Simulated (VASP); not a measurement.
Consider the following.

```yaml
crystal:
  lattice:
    - [0.00000, 3.07570, 3.07570]
    - [3.07570, 0.00000, 3.07570]
    - [3.07570, 3.07570, 0.00000]
  atoms:
    - { symbol: Hg, position: [0.00000, 0.00000, 0.00000] }
    - { symbol: Se, position: [0.25000, 0.25000, 0.25000] }
```

Calculation: SCAN meta-GGA, VASP's PBE PAW potentials (set 64) (plane waves; VASP). Settings: 520 eV cut-off, 12×12×12 Γ-centred mesh, tetrahedra with Blöchl corrections, potentials Hg Se.

Task: Give the energies of bands 2 to 11 at the high-symmetry points, in eV from the Fermi level.

Result: 
```tsv
band	Γ	X	U	L	W
2	-7.19	-7.01	-6.95	-7.02	-6.89
3	-7.19	-6.69	-6.78	-7.02	-6.79
4	-7.19	-6.69	-6.60	-6.40	-6.52
5	-6.44	-6.33	-6.39	-6.40	-6.50
6	-6.44	-6.09	-5.95	-6.14	-5.87
7	-0.93	-5.13	-5.29	-5.50	-5.33
8	0.00	-2.26	-2.83	-0.96	-2.67
9	0.00	-2.26	-1.85	-0.96	-2.38
10	0.00	2.88	3.05	1.21	3.68
11	5.80	3.29	4.73	6.58	5.42
```

It has no gap at this level: it comes out as a metal or semimetal.

The compound is HgSe in the zinc blende structure. It was relaxed first.
